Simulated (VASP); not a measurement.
# TaAlO3 (P-1) in VASP: relaxation of cell and atoms with PBE

Aim: the relaxation of cell and atoms of TaAlO3 with PBE.

Program: VASP 6.6.1. These are calculated values, not measurements. Logs are shortened: lines on timing, memory, paths and dates and some standing lists are left out, and cuts for length are marked.

### 1 The structure

The typed cell holds 10 atoms: a = 4.798 Å, b = 4.959 Å, c = 5.556 Å, α = 67.39°, β = 67.05°, γ = 61.38°.

The cell was built by a generator and needn't be a form met in nature.

### 2 Relaxation of cell and atoms, PBE

File INCAR:

```
ALGO = Normal
EDIFF = 1E-6
EDIFFG = -0.01
ENCUT = 520
GGA = PE
IBRION = 2
ISIF = 3
ISMEAR = 0
KPAR = 8
LASPH = True
LCHARG = False
LREAL = False
LWAVE = False
NELM = 120
NSW = 90
PREC = Accurate
SIGMA = 0.1
```

File KPOINTS:

```
k-points
0
Gamma
  8 8 6
```

File POSCAR:

```
TaAlO3
1.0
    4.7984166900      0.0000000000      0.0000000000
    2.3754944000      4.3530251400      0.0000000000
    2.1666559500      1.2513376300      4.9611813900
Ta Al O
2 2 6
Direct
    0.3243203500      0.8743453500      0.4681625400
    0.6756796500      0.1256546500      0.5318374600
    0.1497866400      0.6573500000      0.0420510400
    0.8502133600      0.3426500000      0.9579489600
    0.7694387800      0.9581939600      0.2006595400
    0.0599049700      0.2917604500      0.2217141000
    0.4413922100      0.5575012800      0.2366058200
    0.2305612200      0.0418060400      0.7993404600
    0.9400950300      0.7082395500      0.7782859000
    0.5586077900      0.4424987200      0.7633941800
```

Potentials or basis: VASP PAW PBE potentials, release 64 (Ta_pv, Al, O).

Launch:

```bash
$ cat potpaw_PBE.64/Ta_pv/POTCAR potpaw_PBE.64/Al/POTCAR potpaw_PBE.64/O/POTCAR > POTCAR
$ mpirun -np 8 vasp_std > vasp.out
```

OUTCAR:

```text
EDIFF = 1E-6
   EDIFFG = -0.01
   ENCUT = 520
   GGA = PE
   IBRION = 2
   ISIF = 3
   ISMEAR = 0
   LASPH = True
   LREAL = False
   NELM = 120
   NSW = 90
   PREC = Accurate

 ion  position               nearest neighbor table
   1  0.324  0.874  0.468-   6 2.10   8 2.11   7 2.14   5 2.20   9 2.22  10 2.23   2 2.67   2 2.71
                             3 2.86   2 3.20   3 3.44
   2  0.676  0.126  0.532-   9 2.10   5 2.11  10 2.14   8 2.20   6 2.22   7 2.23   1 2.67   1 2.71
                             4 2.86   1 3.20   4 3.44
   3  0.150  0.657  0.042-   7 1.86   5 1.87   6 1.87   9 1.96   8 1.98  10 2.07   4 2.82   1 2.86
                             4 2.87   4 2.91   1 3.44
   4  0.850  0.343  0.958-  10 1.86   8 1.87   9 1.87   6 1.96   5 1.98   7 2.07   3 2.82   2 2.86
                             3 2.87   3 2.91   2 3.44
   5  0.769  0.958  0.201-   3 1.87   4 1.98   2 2.11   1 2.20
   6  0.060  0.292  0.222-   3 1.87   4 1.96   1 2.10   2 2.22
   7  0.441  0.558  0.237-   3 1.86   4 2.07   1 2.14   2 2.23
   8  0.231  0.042  0.799-   4 1.87   3 1.98   1 2.11   2 2.20
   9  0.940  0.708  0.778-   4 1.87   3 1.96   2 2.10   1 2.22
  10  0.559  0.442  0.763-   4 1.86   3 2.07   2 2.14   1 2.23

  Warning from LATTYP: Got some problem with cell dimensions!
  Tried to take original basis but could not verify dimensions!
  LATTYP: Found a triclinic cell.
 ALAT       =     4.9590121510
 B/A-ratio  =     1.0046164711
 C/A-ratio  =     1.1204647949
 COS(alpha) =     0.0071334832
 COS(beta)  =     0.3844773154
 COS(gamma) =     0.5340220167

  Lattice vectors:

 A1 = (   2.3754944000,   4.3530251400,   0.0000000000)
 A2 = (  -2.4229222900,   4.3530251400,   0.0000000000)
 A3 = (   2.1666559500,   1.2513376300,   4.9611813900)

Analysis of symmetry for initial positions (statically):
=====================================================================
 Subroutine PRICEL returns:
 Original cell was already a primitive cell.

 Routine SETGRP: Setting up the symmetry group for a
 triclinic supercell.

 Subroutine GETGRP returns: Found  2 space group operations
 (whereof  2 operations were pure point group operations)
 out of a pool of  2 trial point group operations.

The static configuration has the point symmetry S_2 .

Analysis of symmetry for dynamics (positions and initial velocities):
=====================================================================
 Subroutine PRICEL returns:
 Original cell was already a primitive cell.

 Routine SETGRP: Setting up the symmetry group for a
 triclinic supercell.

 Subroutine GETGRP returns: Found  2 space group operations
 (whereof  2 operations were pure point group operations)
 out of a pool of  2 trial point group operations.

The dynamic configuration has the point symmetry S_2 .

 Subroutine INISYM returns: Found  2 space group operations
 (whereof  2 operations are pure point group operations),
 and found     1 'primitive' translations

----------------------------------------------------------------------------------------

                                     Primitive cell

  volume of cell :     103.6273

  direct lattice vectors                    reciprocal lattice vectors
     4.798416690  0.000000000  0.000000000     0.208402076 -0.113727339 -0.062328763
     2.375494400  4.353025140  0.000000000     0.000000000  0.229725299 -0.057942633
     2.166655950  1.251337630  4.961181390     0.000000000  0.000000000  0.201564894

  length of vectors
     4.798416690  4.959012151  5.556398533     0.245459177  0.236919947  0.201564894

  position of ions in fractional coordinates (direct lattice)
     0.324320350  0.874345350  0.468162540
     0.675679650  0.125654650  0.531837460
     0.149786640  0.657350000  0.042051040
     0.850213360  0.342650000  0.957948960
     0.769438780  0.958193960  0.200659540
     0.059904970  0.291760450  0.221714100
     0.441392210  0.557501280  0.236605820
     0.230561220  0.041806040  0.799340460
     0.940095030  0.708239550  0.778285900
     0.558607790  0.442498720  0.763394180

  ion indices of the primitive-cell ions
   primitive index   ion index
                 1           1
                 2           2
                 3           3
                 4           4
                 5           5
                 6           6
                 7           7
                 8           8
                 9           9
                10          10

----------------------------------------------------------------------------------------

 KPOINTS: k-points

Automatic generation of k-mesh.
 Grid dimensions read from file:
 generate k-points for:    8    8    6

 Generating k-lattice:

  Cartesian coordinates                     Fractional coordinates (reciprocal lattice)
     0.026050260 -0.014215917 -0.007791095     0.125000000 -0.000000000 -0.000000000
     0.000000000  0.028715662 -0.007242829     0.000000000  0.125000000  0.000000000
     0.000000000  0.000000000  0.033594149     0.000000000  0.000000000  0.166666667

  Length of vectors
     0.030682397  0.029614993  0.033594149

  Shift w.r.t. Gamma in fractional coordinates (k-lattice)
     0.000000000  0.000000000  0.000000000

 Subroutine IBZKPT returns following result:
 ===========================================

 Found    196 irreducible k-points:

 Following reciprocal coordinates:
            Coordinates               Weight
  0.000000  0.000000  0.000000      1.000000
  0.125000  0.000000  0.000000      2.000000
  0.250000  0.000000  0.000000      2.000000
  0.375000  0.000000  0.000000      2.000000
  0.500000  0.000000  0.000000      1.000000
  0.000000  0.125000  0.000000      2.000000
[... 16 lines left out ...]
  0.125000  0.375000  0.000000      2.000000
  0.250000  0.375000  0.000000      2.000000
 [... further k-points ...]
   k-points           NKPTS =    196   k-points in BZ     NKDIM =    196   number of bands    NBANDS=     38
   number of dos      NEDOS =    301   number of ions     NIONS =     10
   total plane-waves  NPLWV =  60480
   dimension x,y,z NGX =    36 NGY =   40 NGZ =   42
   dimension x,y,z NGXF=    72 NGYF=   80 NGZF=   84
   ions per type =               2   2   6
   NGX,Y,Z   is equivalent  to a cutoff of  12.47, 13.41, 12.57 a.u.
   NGXF,Y,Z  is equivalent  to a cutoff of  24.95, 26.82, 25.13 a.u.
 SYSTEM =  unknown system
   PREC   = accura    normal or accurate (medium, high low for compatibility)
   ISTART =      0    job   : 0-new  1-cont  2-samecut
   ICHARG =      2    charge: 1-file 2-atom 10-const
   ISPIN  =      1    spin polarized calculation?
   LNONCOLLINEAR =      F non collinear calculations
   LSORBIT =      F    spin-orbit coupling
   LASPH  =      T    aspherical Exc in radial PAW
   ENCUT  =  520.0 eV  38.22 Ry    6.18 a.u.   8.92  9.22 10.33*2*pi/ulx,y,z
   NELM   =    120;   NELMIN=  2; NELMDL= -5     # of ELM steps
   EDIFF  = 0.1E-05   stopping-criterion for ELM
   LREAL  =      F    real-space projection
   EDIFFG = -.1E-01   stopping-criterion for IOM
   NSW    =     90    number of steps for IOM
   IBRION =      2    ionic relax: 0-MD 1-quasi-New 2-CG
   NFREE  =      1    steps in history (QN), initial steepest desc. (CG)
   ISIF   =      3    stress and relaxation
   ISYM   =      2    0-nonsym 1-usesym 2-fastsym
   POTIM  = 0.5000    time-step for ionic-motion
   TEBEG  =    0.0;   TEEND  =   0.0 temperature during run
   PSTRESS=    0.0 pullay stress
   NELECT =      64.0000    total number of electrons
   NUPDOWN=      -1.0000    fix difference up-down
   EMIN   =  10.00;   EMAX   =-10.00  energy-range for DOS
   EFERMI =   0.00;   METHOD = LEGACY
   ISMEAR =     0;   SIGMA  =   0.10  broadening in eV -4-tet -1-fermi 0-gaus
   EFERMI_NEDOS =   21; number of points for ismear=-14 and -15
   IALGO  =     38    algorithm
   IMIX   =      4    mixing-type and parameters
     AMIX     =   0.40;   BMIX     =  1.00
     AMIX_MAG =   1.60;   BMIX_MAG =  1.00
  volume/ion in A,a.u.               =      10.36        69.93
  Fermi-wavevector in a.u.,A,eV,Ry     =   1.394152  2.634565 26.445091  1.943659
  Thomas-Fermi vector in A             =   2.517729
   LORBIT       =      0    0 simple, 1 ext, 2 COOP (PROOUT), +10 PAW based schemes
   GGA     = PE    functional components
   LHFCALC =     F    Hartree Fock is set to
   AEXX    =    0.0000 exact exchange contribution
   IVDW    =     0    specifies the selected vdW correction
   LEPSILON=     F    determine dielectric tensor
   LRPA    =     F    only Hartree local field effects (RPA)
 conjugate gradient relaxation of ions
 non-spin polarized calculation
 Gauss-broadening in eV      SIGMA  =   0.10
  energy-cutoff  :      520.00
  volume of cell :      103.63
 maximum number of plane-waves:      2810
   NGX = 17   NGY = 19   NGZ = 21

--------------------------------------- Ionic step        1  -------------------------------------------

 number of electron      64.0000015 magnetization

 Free energy of the ion-electron system (eV)
  ---------------------------------------------------
  ext. energy  EPLUGINS =         0.00000000
  ---------------------------------------------------
  free energy    TOTEN  =       -85.74496291 eV

  energy without entropy =      -85.73247910  energy(sigma->0) =      -85.73872100

------------------------ aborting loop because EDIFF is reached ----------------------------------------

  FORCE on cell =-STRESS in cart. coord.  units (eV):
  Direction    XX          YY          ZZ          XY          YZ          ZX
  --------------------------------------------------------------------------------------
  -------------------------------------------------------------------------------------
  Total        0.0810306      0.1417357      0.1555012      0.0366180      0.0292774     -0.0366429
  in kB        1.2528102      2.1913688      2.4041970      0.5661495      0.4526568     -0.5665349
  external PRESSURE =       1.9494587 kB  Pullay stress =       0.0000000 kB
[... 205 lines left out ...]
  energy  without entropy=      -85.7330617089  energy(sigma->0) =      -85.73913694

--------------------------------------- Ionic step        6  -------------------------------------------

 number of electron      64.0000016 magnetization

 Free energy of the ion-electron system (eV)
  ---------------------------------------------------
  ext. energy  EPLUGINS =         0.00000000
  ---------------------------------------------------
  free energy    TOTEN  =       -85.74524883 eV

  energy without entropy =      -85.73309260  energy(sigma->0) =      -85.73917072

 E-fermi :   7.7217     XC(G=0): -11.6912

 val. band max:        7.7213418409   @ k =   0.0000   0.2500   0.5000
 cond. band min:       7.7220200810   @ k =   0.0000   0.5000   0.0000
 fundamental gap:      0.0006782401
 Fermi energy:         7.7217182757

 k-point     1 :       0.0000    0.0000    0.0000
  band No.  band energies     occupation
      1     -28.2268      2.00000
      2     -28.2084      2.00000
      3     -28.1720      2.00000
      4     -27.9213      2.00000
      5     -27.9038      2.00000
      6     -27.1122      2.00000
[... 973 lines left out ...]
     37      11.3569      0.00000
     38      11.6210      0.00000

 [... further k-points ...]

------------------------ aborting loop because EDIFF is reached ----------------------------------------

  FORCE on cell =-STRESS in cart. coord.  units (eV):
  Direction    XX          YY          ZZ          XY          YZ          ZX
  --------------------------------------------------------------------------------------
  -------------------------------------------------------------------------------------
  Total       -0.0124490      0.0002781      0.0019836     -0.0044118      0.0250338      0.0055491
  in kB       -0.1922577      0.0042952      0.0306344     -0.0681347      0.3866129      0.0856986
  external PRESSURE =      -0.0524427 kB  Pullay stress =       0.0000000 kB
[... 25 lines left out ...]
  FREE ENERGIE OF THE ION-ELECTRON SYSTEM (eV)
  ---------------------------------------------------
  free  energy   TOTEN  =       -85.7452488290 eV

  energy  without entropy=      -85.7330926046  energy(sigma->0) =      -85.73917072

 reached required accuracy - stopping structural energy minimisation
```

Run time: 3.8 min. Hardware: 8 MPI ranks of Intel Xeon Platinum 8559C (Emerald Rapids), shared host; peak memory 0.74 GiB.

What came out:

- Free energy: -85.7452 eV
- Relaxed volume: 10.37 Å³/atom
- Relaxed cell: a = 4.798 Å, b = 4.963 Å, c = 5.557 Å, α = 67.38°, β = 67.12°, γ = 61.40°
- Space group after relaxing (to 0.05 Å): P-1 (No. 2)
- Energy gained by relaxing: 0.0 meV/atom
- Ionic steps: 6
- Pressure after relaxing: 0.0 GPa
- Largest force after relaxing: 0.005 eV/Å
- Band gap on the k mesh: none (metal or under the smearing width)

Forces on the atoms (eV/Å):
```
Ta  -0.002  0.002  0.001
Ta   0.002 -0.002 -0.001
Al  -0.003  0.003  0.001
Al   0.003 -0.003 -0.001
O   -0.002  0.000 -0.001
O    0.001 -0.005  0.001
O   -0.001 -0.003 -0.003
O    0.002  0.000  0.001
O   -0.001  0.005 -0.001
O    0.001  0.003  0.003
```

The path:
```csv
step,energy change (eV),largest force (eV/Å),pressure (GPa),volume (Å³)
1,0.0000,0.0265,0.19,103.63
2,-0.0001,0.0204,-0.21,103.82
3,-0.0001,0.0175,-0.09,103.75
4,-0.0002,0.0148,-0.01,103.74
5,-0.0002,0.0196,0.02,103.73
6,-0.0003,0.0054,-0.01,103.74
```

Final structure:
```
CELL_PARAMETERS angstrom
4.79774 0.00040 -0.00286
2.37552 4.35719 0.00031
2.16350 1.25463 4.96213
ATOMIC_POSITIONS crystal
Ta 0.32459 0.87451 0.46814
Ta 0.67541 0.12549 0.53186
Al 0.14947 0.65748 0.04238
Al 0.85053 0.34252 0.95762
O 0.76984 0.95805 0.20087
O 0.06028 0.29164 0.22150
O 0.44158 0.55758 0.23684
O 0.23017 0.04195 0.79913
O 0.93972 0.70836 0.77850
O 0.55842 0.44242 0.76316
```

The run has no spin-orbit coupling, so splittings on Ta are missing.
